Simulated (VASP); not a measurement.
A cell of SrCl2 (fluorite) near equilibrium:

```xyz
3
Lattice="0.0000 3.4601 3.4601 3.4601 0.0000 3.4601 3.4601 3.4601 0.0000" Properties=species:S:1:pos:R:3 pbc="T T T"
Sr     0.0000     0.0000     0.0000
Cl     1.7301     1.7301     1.7301
Cl     5.1902     5.1902     5.1902
```

These are PBEsol GGA, VASP's PBE PAW potentials (set 64) (plane waves; VASP) values and carry that method's errors.

| run | ΔE (meV/atom) | σxx | σyy | σzz | largest shear component, with its sign (GPa) | largest force (eV/Å) | gap (eV) |
|---|---|---|---|---|---|---|---|
| as it is | 0.0 | -0.09 | -0.09 | -0.09 | 0.00 | 0.000 | 5.22 |
| after one change | 2.4 | -0.47 | -0.47 | -1.46 | 0.00 | 0.000 | 5.09 |
Stress is in GPa, positive when the cell is compressed; gaps are those on the k-mesh, and 0.00 means metallic.

Q: Name the change that produced these shifts.
A) uniaxial strain of +2.0 % along z
B) biaxial strain of -4.0 % in the xy plane
C) uniaxial strain of +1.5 % along y
D) uniaxial strain of +0.5 % along z

A: A, uniaxial strain of +2.0 % along z

The compound is SrCl2 in the fluorite structure.
